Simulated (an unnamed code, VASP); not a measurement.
# SnS (honeycomb SnS bilayer, AA') in two plane-wave programs, part 2 of 2

Wanted: the spread between two codes on one cell, functional and k mesh. Of the first pair: The structure shown is the start of the unnamed-code relaxation below; VASP solves that cell, so the two are compared at the walk's first step.

VASP 6.6.1 and the unnamed code.

So far: Starting point; the unnamed code: relaxation, PBEsol with D3(BJ); VASP: single point, PBEsol with D3(BJ), start cell, pair 1.

### Step 3. VASP: single point, PBEsol with D3(BJ), start cell, pair 1 (continued)

Level of this step: PBEsol with D3(BJ); plane waves and PAW (S, Sn_d) (VASP).

Numbers of over 12 decimals in the logs are rounded to 6 here.

From OUTCAR (step 3):

```text
ion  position               nearest neighbor table
   1  0.667  0.333  0.253-   3 2.61   3 2.61   3 2.61
   2  0.333  0.667  0.378-   4 2.61   4 2.61   4 2.61   3 3.00
   3  0.333  0.667  0.293-   1 2.61   1 2.61   1 2.61   2 3.00
   4  0.667  0.333  0.419-   2 2.61   2 2.61   2 2.61

  LATTYP: Found a hexagonal cell.
 ALAT       =     3.7500000000
 C/A-ratio  =     9.5040000000

 Subroutine GETGRP returns: Found  6 space group operations
 (whereof  6 operations were pure point group operations)

The static configuration has the point symmetry C_3v.

 Found     19 irreducible k-points:

   k-points           NKPTS =     19   k-points in BZ     NKDIM =     19   number of bands    NBANDS=     26

   dimension x,y,z NGX =    24 NGY =   24 NGZ =  240
   dimension x,y,z NGXF=    48 NGYF=   48 NGZF=  480

   ENCUT  =  400.0 eV  29.40 Ry    5.42 a.u.   6.12  6.12 58.12*2*pi/ulx,y,z

   NELECT =      40.0000    total number of electrons

 k-points in reciprocal lattice and weights: Automatic mesh
   0.00000000  0.00000000  0.00000000       0.007
   0.08333333 -0.00000000  0.00000000       0.042
   0.16666667  0.00000000  0.00000000       0.042
   0.25000000 -0.00000000  0.00000000       0.042
   0.33333333 -0.00000000  0.00000000       0.042
   0.41666667 -0.00000000  0.00000000       0.042
   0.50000000 -0.00000000  0.00000000       0.021
   0.08333333  0.08333333  0.00000000       0.042
   0.16666667  0.08333333  0.00000000       0.083
[...]
0.33333333  0.25000000  0.00000000       0.083
   0.33333333  0.33333333  0.00000000       0.014

 dipolmoment           0.000000      0.000000     -0.124263 electrons x Angstroem

 average (electrostatic) potential at core
       1 -93.6237       2 -94.5727       3-108.8758       4-109.5611

 E-fermi :  -2.1507

 k-point     1 :       0.0000    0.0000    0.0000
  band No.  band energies     occupation
    ...
     16      -4.6882      2.00000
     17      -4.6882      2.00000
     18      -3.7042      2.00000
     19      -3.7042      2.00000
     20      -2.7452      1.99999
     21      -1.4234      0.00000
     22       0.0975      0.00000
     23       1.3145      0.00000
     24       1.3145      0.00000
     25       1.3156      0.00000
    ...

 k-point     2 :       0.0833   -0.0000    0.0000
  band No.  band energies     occupation
    ...
     16      -4.7744      2.00000
     17      -4.7522      2.00000
     18      -4.1403      2.00000
     19      -3.7923      2.00000
     20      -2.6286      1.99986
     21      -1.0893      0.00000
     22       0.3154      0.00000
     23       0.9996      0.00000
     24       1.3699      0.00000
     25       1.4209      0.00000
    ...

 k-point     3 :       0.1667    0.0000    0.0000
  band No.  band energies     occupation
    ...
     16      -4.9938      2.00000
     17      -4.9619      2.00000
     18      -4.6584      2.00000
     19      -4.0166      2.00000
     20      -2.5207      1.99878
     21      -0.7702      0.00000
     22       0.2116      0.00000
     23       0.6120      0.00000
     24       1.4484      0.00000
     25       1.5600      0.00000
    ...

 Edisp (eV)   -0.78792

  Total      -1.51377    -1.51377     2.01047     0.00000    -0.00000    -0.00000
  in kB      -5.58778    -5.58778     7.42127     0.00000    -0.00000    -0.00000
  external pressure =       -1.25 kB  Pullay stress =        0.00 kB

  energy-cutoff  :      400.00
  volume of cell :      434.04
      direct lattice vectors                 reciprocal lattice vectors
     3.750000000  0.000000000  0.000000000     0.266666667  0.153960084  0.000000000
    -1.875000000  3.247595000  0.000000000     0.000000000  0.307920169  0.000000000
     0.000000000  0.000000000 35.640000000     0.000000000  0.000000000  0.028058361

 POSITION                                       TOTAL-FORCE (eV/Angst)
 -----------------------------------------------------------------------------------
      1.87500      1.08253      9.00000         0.000000      0.000000      0.178590
      0.00000      2.16506     13.46000        -0.000000      0.000000      0.407707
      0.00000      2.16506     10.46000         0.000000     -0.000000     -0.828910
      1.87500      1.08253     14.92000        -0.000000      0.000000      0.242613
 -----------------------------------------------------------------------------------
    total drift:                                0.000000     -0.001074     -0.001787

  FREE ENERGIE OF THE ION-ELECTRON SYSTEM (eV)
  ---------------------------------------------------
  free  energy   TOTEN  =       -18.9712080523 eV

  energy  without entropy=      -18.9709980710  energy(sigma->0) =      -18.97110306

 vacuum level on the upper side and lower side of the slab         1.618         3.464

 total charge
# of ion       s       p       d       tot
------------------------------------------
    1        1.361   2.291   0.000   3.652
    2        1.374   2.288   0.000   3.662
    3        1.301   0.863  10.004  12.168
    4        1.302   0.861   9.999  12.161
--------------------------------------------------
tot          5.337   6.302  20.003  31.642

[... 3 further parts left out ...]
```

### Step 4. Comparison

Known differences besides the potentials themselves: the unnamed code cuts the interaction across the vacuum, VASP repeats the sheet with a dipole correction (LDIPOL); the cutoff is 420 eV in the unnamed code and 400 eV in VASP; the unnamed code makes its cores anew for this functional, VASP keeps those of its PBE data sets. Total energies have different zeros and are not compared.

Forces (eV/Å; atoms numbered as in POSCAR):

| atom | unnamed code x, y, z | VASP x, y, z |
| --- | --- | --- |
| S1 | 0.000, 0.000, 0.197 | 0.000, 0.000, 0.179 |
| S2 | 0.000, 0.000, 0.423 | 0.000, 0.000, 0.408 |
| Sn3 | 0.000, 0.000, -0.840 | 0.000, 0.000, -0.829 |
| Sn4 | 0.000, 0.000, 0.220 | 0.000, 0.000, 0.243 |

The forces differ by 10 meV/Å r.m.s., which is 3.6 % of the r.m.s. force of 0.280 eV/Å (both taken over all components). Where the cell holds vacuum, a pressure given here is an average over it and none of the material.

### Step 5. The unnamed code: relaxation, PBEsol with D3(BJ)

This run makes the geometry at which the two programs are then compared.

The structure compared here is the end of the unnamed-code relaxation.

This is the run of step 2 again, met here at its other cell.

### Step 6. VASP: single point, PBEsol with D3(BJ), relaxed cell, pair 2

The same cell, functional, mesh and smearing now go to VASP, with its own data sets.

File INCAR:

```
SYSTEM = SnS
PREC = Accurate
ENCUT = 400
EDIFF = 1E-06
NELM = 120
ISMEAR = -1
SIGMA = 0.05
LREAL = .FALSE.
ALGO = Normal
GGA = PS
IVDW = 12
NBANDS = 26
LORBIT = 11
LWAVE = .FALSE.
LCHARG = .FALSE.
ISIF = 2
LDIPOL = .TRUE.
IDIPOL = 3
DIPOL = 0.5 0.5 0.336
LVHAR = .TRUE.
LASPH = .TRUE.
GGA_COMPAT = .FALSE.
EFERMI = MIDGAP
NELMDL = -8
```

File POSCAR:

```
SnS
1.0
    3.6258246836      0.0000000000      0.0000000000
   -1.8129123418      3.1400562856      0.0000000000
    0.0000000000      0.0000000000     35.6400000002
S Sn
2 2
Direct
    0.6666666667      0.3333333333      0.2427617823
    0.3333333333      0.6666666667      0.3865964254
    0.3333333333      0.6666666667      0.2844850492
    0.6666666667      0.3333333333      0.4284687521
```

File KPOINTS:

```
Automatic mesh
0
Gamma
12 12 1
0 0 0
```

The projector-augmented-wave data sets are S and Sn_d (PBE family, release 64).

On the command line:

```bash
$ mpirun -np 1 vasp_std
```

Output:

```text
[banner, memory and clock lines left out]
running    1 mpi-ranks, on    1 nodes
[...]
[... a notice as in an earlier step ...]

 LDA part: xc-table for (Slater+PW92), standard interpolation
 POSCAR, INCAR and KPOINTS ok, starting setup
[...]
entering main loop
       N       E                     dE             d eps       ncg     rms          rms(c)
DAV:   1     0.278647862794E+03    0.27865E+03   -0.15912E+04  1212   0.105E+03
DAV:   2     0.148004455046E+02   -0.26385E+03   -0.25994E+03  1232   0.267E+02
DAV:   3    -0.178695020043E+02   -0.32670E+02   -0.32449E+02  1212   0.114E+02
DAV:   4    -0.190443653382E+02   -0.11749E+01   -0.11730E+01  1214   0.256E+01
[...]
DAV:  24    -0.184186495963E+02   -0.28798E-05   -0.53217E-08   826   0.688E-04    0.463E-04
DAV:  25    -0.184186510714E+02   -0.14751E-05   -0.30280E-08   784   0.471E-04    0.182E-04
DAV:  26    -0.184186519718E+02   -0.90037E-06   -0.14200E-08   760   0.414E-04
   1 F= -.19189625E+02 E0= -.19189624E+02  d E =-.656886E-06
```

From OUTCAR (step 6):

```text
 Edisp (eV)   -0.77097

  Total      -0.05438    -0.05438     0.02806     0.00000     0.00000     0.00000
  in kB      -0.21473    -0.21473     0.11081     0.00000     0.00000     0.00000
  external pressure =       -0.11 kB  Pullay stress =        0.00 kB

 POSITION                                       TOTAL-FORCE (eV/Angst)
 -----------------------------------------------------------------------------------
      1.81291      1.04669      8.65203        -0.000000      0.000000     -0.020289
     -0.00000      2.09337     13.77830         0.000000     -0.000000     -0.019457
     -0.00000      2.09337     10.13905        -0.000000     -0.000000      0.018530
      1.81291      1.04669     15.27063        -0.000000      0.000000      0.021216
 -----------------------------------------------------------------------------------
    total drift:                                0.000000      0.000000      0.000421

  FREE ENERGIE OF THE ION-ELECTRON SYSTEM (eV)
  ---------------------------------------------------
  free  energy   TOTEN  =       -19.1896247571 eV

  energy  without entropy=      -19.1896241002  energy(sigma->0) =      -19.18962443

[... 1 part as in an earlier step ...]

[... 2 further parts left out ...]
[key lines of the parts left out:]
E-fermi :  -2.2560
```

### Step 7. Comparison

Both answers:

| quantity | unnamed code | VASP | difference |
| --- | --- | --- | --- |
| gap on the k mesh (eV) | 1.262 | 1.275 | -0.013 |

The largest component of a force difference here is 22 meV/Å. A gap on the mesh is an upper bound, since the band edges may lie between its points. Where the cell holds vacuum, a pressure given here is an average over it and none of the material.

### Step 8. Summary of results

```yaml
r_m_s_force_difference_single_point_pbesol_with_d3_bj_start_cell_pair_1: 3.6 % of the r.m.s. force
difference_in_gap_on_the_k_mesh_single_point_pbesol_with_d3_bj_relaxed_cell_pair_2: -0.013 eV
r_m_s_force_difference_single_point_pbesol_with_d3_bj_relaxed_cell_pair_2: 12 meV/Å
```

The r.m.s. force difference is 3.6 % of the r.m.s. force (single point, PBEsol with D3(BJ), start cell, pair 1), beyond the 3 % picked in this series as the mark of a large difference. How closely two codes agree says nothing of how well the functional describes the real material.

[Lines on the potential files, build, host, timing and source positions are cut from VASP's logs without a mark.]

[Logs are printed without paths, hosts, clocks, repeated set-up lines and the standing remarks that a program may print on its own settings, such as how far it seeks lower states.]

[Hosts, paths, dates, database ids (printed as entryN), source tags and the programs' standing remarks are cut or masked in the printed files.]

[VASP runs that did not converge can be left out without a line of their own.]
